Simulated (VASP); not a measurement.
# Mg4CO in VASP: a series of runs

The runs below take Mg4CO through single point, relaxation of the atoms, with PBEsol.

Everything below comes from runs of VASP 6.6.1. Logs are shortened: lines on timing, memory, paths and dates and some standing lists are left out, and cuts for length are marked.

### Step 1. The cell of the first run

The cell holds a slab with vacuum, 6 atoms: a = 3.210 Å, b = 3.210 Å, c = 29.089 Å, α = 90.00°, β = 90.00°, γ = 60.00°.

### Step 2. Single point, PBEsol

Input file INCAR:

```
SYSTEM = Mg4CO
PREC     = Accurate       ! precision mode
ENCUT    = 520            ! plane-wave cutoff, eV
EDIFF    = 1E-6           ! SCF threshold, eV
ISMEAR   = -1             ! smearing method
SIGMA    = 0.1            ! smearing width, eV
LREAL    = .FALSE.        ! projectors in reciprocal space
LASPH    = .TRUE.         ! aspherical terms in the spheres
NELM     = 60             ! most SCF steps
ALGO     = Normal         ! electronic algorithm
ISIF     = 2              ! what is computed and relaxed
LWAVE    = .FALSE.        ! write WAVECAR
LCHARG   = .FALSE.        ! write CHGCAR
LDIPOL   = .TRUE.       
IDIPOL   = 3            
DIPOL    = 0.5 0.5 0.518
GGA      = PS             ! functional
NBANDS   = 18             ! bands
```

Input file KPOINTS:

```
Automatic mesh
0
G
  11 11 1
  0 0 0
```

Input file POSCAR:

```
Mg4CO
1.0
    3.2100000000      0.0000000000      0.0000000000
    1.6050000000      2.7799415461      0.0000000000
    0.0000000000      0.0000000000     29.0888177495
Mg C O
4 1 1
Direct
    0.6666666667      0.6666666667      0.3093972425
    0.0000000000      0.0000000000      0.3990028092
    0.6666666667      0.6666666667      0.4870553011
    0.0000000000      0.0000000000      0.5741830448
    0.0000000000      0.0000000000      0.6482488415
    0.0000000000      0.0000000000      0.6876961892
```

Potentials or basis: VASP PAW PBE potentials, release 64 (Mg, C, O).

On the command line:

```console
> cat potpaw_PBE.64/Mg/POTCAR potpaw_PBE.64/C/POTCAR potpaw_PBE.64/O/POTCAR > POTCAR
> mpirun -np 1 vasp_std > vasp.out
```

OUTCAR:

```text
SYSTEM = Mg4CO
   PREC = Accurate
   ENCUT = 520
   EDIFF = 1E-6
   ISMEAR = -1
   LREAL = .FALSE.
   LASPH = .TRUE.
   NELM = 60
   ISIF = 2
   GGA = PS

 ion  position               nearest neighbor table
   1  0.667  0.667  0.309-   2 3.20   2 3.20   2 3.20
   2  0.000  0.000  0.399-   3 3.16   3 3.16   3 3.16   1 3.20   1 3.20   1 3.20
   3  0.667  0.667  0.487-   4 3.14   4 3.14   4 3.14   2 3.16   2 3.16   2 3.16
   4  0.000  0.000  0.574-   5 2.15   3 3.14   3 3.14   3 3.14
   5  0.000  0.000  0.648-   6 1.15   4 2.15
   6  0.000  0.000  0.688-   5 1.15

  LATTYP: Found a hexagonal cell.
 ALAT       =     3.2100000000
 C/A-ratio  =     9.0619369937

  Lattice vectors:

 A1 = (  -1.6050000000,  -2.7799415461,   0.0000000000)
 A2 = (   3.2100000000,   0.0000000000,   0.0000000000)
 A3 = (   0.0000000000,   0.0000000000,  29.0888177495)

Analysis of symmetry for initial positions (statically):
=====================================================================
 Subroutine PRICEL returns:
 Original cell was already a primitive cell.

 Routine SETGRP: Setting up the symmetry group for a
 hexagonal supercell.

 Subroutine GETGRP returns: Found  6 space group operations
 (whereof  6 operations were pure point group operations)
 out of a pool of 24 trial point group operations.

The static configuration has the point symmetry C_3v.

Analysis of symmetry for dynamics (positions and initial velocities):
=====================================================================
 Subroutine PRICEL returns:
 Original cell was already a primitive cell.

 Routine SETGRP: Setting up the symmetry group for a
 hexagonal supercell.

 Subroutine GETGRP returns: Found  6 space group operations
 (whereof  6 operations were pure point group operations)
 out of a pool of 24 trial point group operations.

The dynamic configuration has the point symmetry C_3v.

 Subroutine INISYM returns: Found  6 space group operations
 (whereof  6 operations are pure point group operations),
 and found     1 'primitive' translations

----------------------------------------------------------------------------------------

                                     Primitive cell

  volume of cell :     259.5773

  direct lattice vectors                    reciprocal lattice vectors
     3.210000000  0.000000000  0.000000000     0.311526480 -0.179859897  0.000000000
     1.605000000  2.779941546  0.000000000     0.000000000  0.359719794  0.000000000
     0.000000000  0.000000000 29.088817749     0.000000000  0.000000000  0.034377471

  length of vectors
     3.210000000  3.210000000 29.088817749     0.359719794  0.359719794  0.034377471

  position of ions in fractional coordinates (direct lattice)
     0.666666667  0.666666667  0.309397242
     0.000000000  0.000000000  0.399002809
     0.666666667  0.666666667  0.487055301
     0.000000000  0.000000000  0.574183045
     0.000000000  0.000000000  0.648248841
     0.000000000  0.000000000  0.687696189

  ion indices of the primitive-cell ions
   primitive index   ion index
                 1           1
                 2           2
                 3           3
                 4           4
                 5           5
                 6           6

----------------------------------------------------------------------------------------

 KPOINTS: Automatic mesh

Automatic generation of k-mesh.
 Grid dimensions read from file:
 generate k-points for:   11   11    1

 Generating k-lattice:

  Cartesian coordinates                     Fractional coordinates (reciprocal lattice)
     0.028320589 -0.016350900  0.000000000     0.090909091  0.000000000  0.000000000
     0.000000000  0.032701799  0.000000000     0.000000000  0.090909091  0.000000000
     0.000000000  0.000000000  0.034377471     0.000000000  0.000000000  1.000000000

  Length of vectors
     0.032701799  0.032701799  0.034377471

  Shift w.r.t. Gamma in fractional coordinates (k-lattice)
     0.000000000  0.000000000  0.000000000

 Subroutine IBZKPT returns following result:
 ===========================================

 Found     16 irreducible k-points:

 Following reciprocal coordinates:
            Coordinates               Weight
  0.000000  0.000000  0.000000      1.000000
  0.090909  0.000000  0.000000      6.000000
  0.181818  0.000000  0.000000      6.000000
  0.272727  0.000000  0.000000      6.000000
  0.363636  0.000000  0.000000      6.000000
  0.454545  0.000000  0.000000      6.000000
[... 8 lines left out ...]
 -0.454545  0.272727  0.000000      6.000000
 -0.363636  0.272727  0.000000      6.000000
   k-points           NKPTS =     16   k-points in BZ     NKDIM =     16   number of bands    NBANDS=     18
   number of dos      NEDOS =    301   number of ions     NIONS =      6
   total plane-waves  NPLWV = 124416
   dimension x,y,z NGX =    24 NGY =   24 NGZ =  216
   dimension x,y,z NGXF=    48 NGYF=   48 NGZF=  432
   ions per type =               4   1   1
   NGX,Y,Z   is equivalent  to a cutoff of  12.43, 12.43, 12.34 a.u.
   NGXF,Y,Z  is equivalent  to a cutoff of  24.86, 24.86, 24.69 a.u.
 SYSTEM =  Mg4CO
   PREC   = accura    normal or accurate (medium, high low for compatibility)
   ISTART =      0    job   : 0-new  1-cont  2-samecut
   ICHARG =      2    charge: 1-file 2-atom 10-const
   ISPIN  =      1    spin polarized calculation?
   LNONCOLLINEAR =      F non collinear calculations
   LSORBIT =      F    spin-orbit coupling
   LASPH  =      T    aspherical Exc in radial PAW
   ENCUT  =  520.0 eV  38.22 Ry    6.18 a.u.   5.97  5.97 54.09*2*pi/ulx,y,z
   NELM   =     60;   NELMIN=  2; NELMDL= -5     # of ELM steps
   EDIFF  = 0.1E-05   stopping-criterion for ELM
   LREAL  =      F    real-space projection
   EDIFFG = 0.1E-04   stopping-criterion for IOM
   NSW    =      0    number of steps for IOM
   IBRION =     -1    ionic relax: 0-MD 1-quasi-New 2-CG
   NFREE  =      0    steps in history (QN), initial steepest desc. (CG)
   ISIF   =      2    stress and relaxation
   ISYM   =      2    0-nonsym 1-usesym 2-fastsym
   POTIM  = 0.5000    time-step for ionic-motion
   TEBEG  =    0.0;   TEEND  =   0.0 temperature during run
   PSTRESS=    0.0 pullay stress
   NELECT =      18.0000    total number of electrons
   NUPDOWN=      -1.0000    fix difference up-down
   EMIN   =  10.00;   EMAX   =-10.00  energy-range for DOS
   EFERMI =   0.00;   METHOD = LEGACY
   ISMEAR =    -1;   SIGMA  =   0.10  broadening in eV -4-tet -1-fermi 0-gaus
   EFERMI_NEDOS =   21; number of points for ismear=-14 and -15
   IALGO  =     38    algorithm
   IMIX   =      4    mixing-type and parameters
     AMIX     =   0.40;   BMIX     =  1.00
     AMIX_MAG =   1.60;   BMIX_MAG =  1.00
  volume/ion in A,a.u.               =      43.26       291.95
  Fermi-wavevector in a.u.,A,eV,Ry     =   0.672579  1.270990  6.154769  0.452363
  Thomas-Fermi vector in A             =   1.748741
   LORBIT       =      0    0 simple, 1 ext, 2 COOP (PROOUT), +10 PAW based schemes
   GGA     = PS    functional components
   LHFCALC =     F    Hartree Fock is set to
   AEXX    =    0.0000 exact exchange contribution
   IVDW    =     0    specifies the selected vdW correction
   LEPSILON=     F    determine dielectric tensor
   LRPA    =     F    only Hartree local field effects (RPA)
 non-spin polarized calculation
  energy-cutoff  :      520.00
  volume of cell :      259.58
 maximum number of plane-waves:      7064
   NGX = 11   NGY = 11   NGZ =109

 dipolmoment           0.000000      0.000000     -0.022265 electrons x Angstroem

 number of electron      17.9999999 magnetization

 dipolmoment           0.000000      0.000000      0.074894 electrons x Angstroem

 Free energy of the ion-electron system (eV)
  ---------------------------------------------------
  ext. energy  EPLUGINS =         0.00000000
  ---------------------------------------------------
  free energy    TOTEN  =       -21.87334794 eV

  energy without entropy =      -21.81476890  energy(sigma->0) =      -21.84405842

 E-fermi :  -1.3009     XC(G=0):  -4.3674

 val. band max:       -1.3083940132   @ k =   0.4545   0.0000   0.0000
 cond. band min:      -1.2916745912   @ k =   0.0000   0.0000   0.0000
 fundamental gap:      0.0167194221
 Fermi energy:        -1.3008937801

 k-point     1 :       0.0000    0.0000    0.0000
  band No.  band energies     occupation
      1     -26.0778      2.00000
      2     -11.4228      2.00000
      3      -8.8475      2.00000
      4      -7.9139      2.00000
      5      -7.9139      2.00000
      6      -7.8921      2.00000
[... 10 lines left out ...]
     17       4.1803      0.00000
     18       4.8769      0.00000

 k-point     2 :       0.0909    0.0000    0.0000
  band No.  band energies     occupation
      1     -26.0636      2.00000
      2     -11.3740      2.00000
      3      -8.8339      2.00000
      4      -7.9801      2.00000
      5      -7.9391      2.00000
      6      -7.7222      2.00000
[... 10 lines left out ...]
     17       4.3422      0.00000
     18       5.0615      0.00000

 k-point     3 :       0.1818    0.0000    0.0000
  band No.  band energies     occupation
      1     -26.0252      2.00000
      2     -11.2415      2.00000
      3      -8.8795      2.00000
      4      -8.0057      2.00000
      5      -8.0008      2.00000
      6      -7.2607      2.00000
[... 10 lines left out ...]
     17       4.5051      0.00000
     18       4.7858      0.00000

 k-point     4 :       0.2727    0.0000    0.0000
  band No.  band energies     occupation
      1     -25.9742      2.00000
      2     -11.0640      2.00000
      3      -9.0739      2.00000
      4      -8.0913      2.00000
      5      -7.8377      2.00000
      6      -6.4875      2.00000
[... 10 lines left out ...]
     17       4.0984      0.00000
     18       4.7149      0.00000

 k-point     5 :       0.3636    0.0000    0.0000
  band No.  band energies     occupation
      1     -25.9266      2.00000
      2     -10.8967      2.00000
      3      -9.3028      2.00000
      4      -8.1686      2.00000
      5      -7.5770      2.00000
      6      -5.4066      2.00000
[... 10 lines left out ...]
     17       3.8249      0.00000
     18       4.8331      0.00000

 k-point     6 :       0.4545    0.0000    0.0000
  band No.  band energies     occupation
      1     -25.8982      2.00000
      2     -10.7950      2.00000
      3      -9.4454      2.00000
      4      -8.2138      2.00000
      5      -7.3795      2.00000
      6      -4.0374      2.00000
[... 139 lines left out ...]
 k-point    13 :       0.4545    0.1818    0.0000
  band No.  band energies     occupation
      1     -25.9093      2.00000
      2     -10.8389      2.00000
      3      -9.2380      2.00000
      4      -8.4213      2.00000
      5      -7.4243      2.00000
      6      -4.9450      2.00000
[... 10 lines left out ...]
     17       2.8602      0.00000
     18       3.7796      0.00000

 k-point    14 :      -0.4545    0.1818    0.0000
  band No.  band energies     occupation
      1     -25.8854      2.00000
      2     -10.7554      2.00000
      3      -9.3006      2.00000
      4      -8.5318      2.00000
      5      -7.2447      2.00000
      6      -3.5831      2.00000
[... 10 lines left out ...]
     17       2.5396      0.00000
     18       3.1872      0.00000

 k-point    15 :      -0.4545    0.2727    0.0000
  band No.  band energies     occupation
      1     -25.8833      2.00000
      2     -10.7504      2.00000
      3      -9.1975      2.00000
      4      -8.6740      2.00000
      5      -7.2215      2.00000
      6      -3.7296      2.00000
[... 10 lines left out ...]
     17       2.2035      0.00000
     18       2.7968      0.00000

 k-point    16 :      -0.3636    0.2727    0.0000
  band No.  band energies     occupation
      1     -25.8736      2.00000
      2     -10.7178      2.00000
      3      -9.1301      2.00000
      4      -8.8210      2.00000
      5      -7.1406      2.00000
      6      -2.3088      1.99992
[... 10 lines left out ...]
     17       2.1032      0.00000
     18       2.5451      0.00000

------------------------ aborting loop because EDIFF is reached ----------------------------------------

 vacuum level on the upper side and lower side of the slab       (xc-potential included)         0.549        -0.934

  FORCE on cell =-STRESS in cart. coord.  units (eV):
  Direction    XX          YY          ZZ          XY          YZ          ZX
  --------------------------------------------------------------------------------------
  -------------------------------------------------------------------------------------
  Total       -0.8235823     -0.8235823      0.8827851      0.0000000     -0.0000000      0.0000000
  in kB       -5.0833597     -5.0833597      5.4487744      0.0000000     -0.0000000      0.0000000
  external PRESSURE =      -1.5726483 kB  Pullay stress =       0.0000000 kB

 VOLUME and BASIS-vectors are now :
 -----------------------------------------------------------------------------
  energy-cutoff  :      520.00
  volume of cell :      259.58
      direct lattice vectors                 reciprocal lattice vectors
     3.210000000  0.000000000  0.000000000     0.311526480 -0.179859897  0.000000000
     1.605000000  2.779941546  0.000000000     0.000000000  0.359719794  0.000000000
     0.000000000  0.000000000 29.088817749     0.000000000  0.000000000  0.034377471

 POSITION                                       TOTAL-FORCE (eV/Angst)
 -----------------------------------------------------------------------------------
      3.21000      1.85329      9.00000        -0.000000      0.000000      0.044174
      0.00000      0.00000     11.60652         0.000000      0.000000     -0.041460
      3.21000      1.85329     14.16786         0.000000      0.000000     -0.000389
      0.00000      0.00000     16.70231         0.000000      0.000000      0.005290
      0.00000      0.00000     18.85679         0.000000      0.000000     -0.950379
      0.00000      0.00000     20.00427        -0.000000     -0.000000      0.942765
 -----------------------------------------------------------------------------------
    total drift:                                0.000000      0.000000      0.000516

  FREE ENERGIE OF THE ION-ELECTRON SYSTEM (eV)
  ---------------------------------------------------
  free  energy   TOTEN  =       -21.8733479389 eV

  energy  without entropy=      -21.8147689036  energy(sigma->0) =      -21.84405842

 vacuum level on the upper side and lower side of the slab         3.682         2.175
```

It took 74 s on 1 thread of Intel Xeon Platinum 8488C (Sapphire Rapids), shared host; peak memory 0.35 GiB.

Results:

* Free energy: -21.8733 eV
* Largest force: 0.950 eV/Å
* Band gap on the k mesh: zero (bands 9 and 10 overlap by 0.47 eV)

Forces in eV/Å, atoms in the order of the input:
```
Mg   0.000  0.000  0.044
Mg   0.000  0.000 -0.041
Mg   0.000  0.000  0.000
Mg   0.000  0.000  0.005
C    0.000  0.000 -0.950
O    0.000  0.000  0.943
```

Caveat: the PAW data sets were made with another functional, which shifts forces and pressure a little.

### Step 3. Relaxation of the atoms, PBEsol

Input file INCAR:

```
SYSTEM = Mg4CO
PREC = Accurate
ENCUT = 520
EDIFF = 1E-6
ISMEAR = -1
SIGMA = 0.1
LREAL = .False.
LASPH = .True.
NELM = 100
ALGO = Normal
ISIF = 2
LWAVE = .False.
LCHARG = .False.
LDIPOL = .True.
IDIPOL = 3
DIPOL = 0.5 0.5 0.519
GGA = PS
IBRION = 2
NSW = 80
EDIFFG = -0.02
```

Input file KPOINTS:

```
Automatic mesh
0
Gamma
  11 11 1
  0 0 0
```

Input file POSCAR:

```
Mg4CO
1.0
    3.2100000000      0.0000000000      0.0000000000
    1.6050000000      2.7799415461      0.0000000000
    0.0000000000      0.0000000000     29.0888177495
Mg C O
4 1 1
Selective dynamics
Direct
    0.6666666667      0.6666666667      0.3093972425  F F F
    0.0000000000      0.0000000000      0.3990028092  F F F
    0.6666666667      0.6666666667      0.4870308534  T T T
    0.0000000000      0.0000000000      0.5761257777  T T T
    0.0000000000      0.0000000000      0.6507248907  T T T
    0.0000000000      0.0000000000      0.6906027575  T T T
```

Potentials or basis: VASP PAW PBE potentials, release 64 (Mg, C, O).

On the command line:

```console
> cat potpaw_PBE.64/Mg/POTCAR potpaw_PBE.64/C/POTCAR potpaw_PBE.64/O/POTCAR > POTCAR
> mpirun -np 1 vasp_std > vasp.out
```

Run time: 4.7 min. Hardware: 1 thread of Intel Xeon Platinum 8488C (Sapphire Rapids), shared host; peak memory 0.39 GiB.

Results (log left out):

- Free energy: -21.8760 eV
- Energy gained by relaxing: 0.5 meV/atom
- Ionic steps: 11
- Band gap on the k mesh: zero (bands 9 and 10 overlap by 0.48 eV)

The path:
```
step  energy change (eV)  largest force on free atoms (eV/Å)  pressure (GPa)
   1              0.0000                              0.4610           -0.60
   2              0.0743                              4.4472            0.50
   3             -0.0009                              0.0709           -0.50
   4             -0.0013                              0.0647           -0.49
   5             -0.0021                              0.0469           -0.47
   6             -0.0019                              0.1247           -0.43
   7             -0.0023                              0.0671           -0.45
   8             -0.0027                              0.0400           -0.46
   9             -0.0028                              0.0887           -0.48
  10             -0.0027                              0.1922           -0.42
  11             -0.0028                              0.0155           -0.46
```

Final structure:
```
Mg C O
1.0
     3.21000    0.00000    0.00000
     1.60500    2.77994    0.00000
     0.00000    0.00000   29.08882
Mg C O
4 1 1
Direct
  0.66667 0.66667 0.30940
  0.00000 0.00000 0.39900
  0.66667 0.66667 0.48812
  0.00000 0.00000 0.57604
  0.00000 0.00000 0.65019
  0.00000 0.00000 0.68993
```

Levels at points of the mesh, in eV from the Fermi level:
```
           k point  band 5  band 6  band 7  band 8  band 9  band 10  band 11  band 12  band 13
(0.00, 0.00, 0.00)   -6.46   -6.46   -5.61   -4.14   -2.15    -0.03     2.22     3.09     3.09
```

Caveat: the PAW data sets were made with another functional, which shifts forces and pressure a little.

The gap in the log of VASP goes by the Fermi energy; the results here count the filled bands.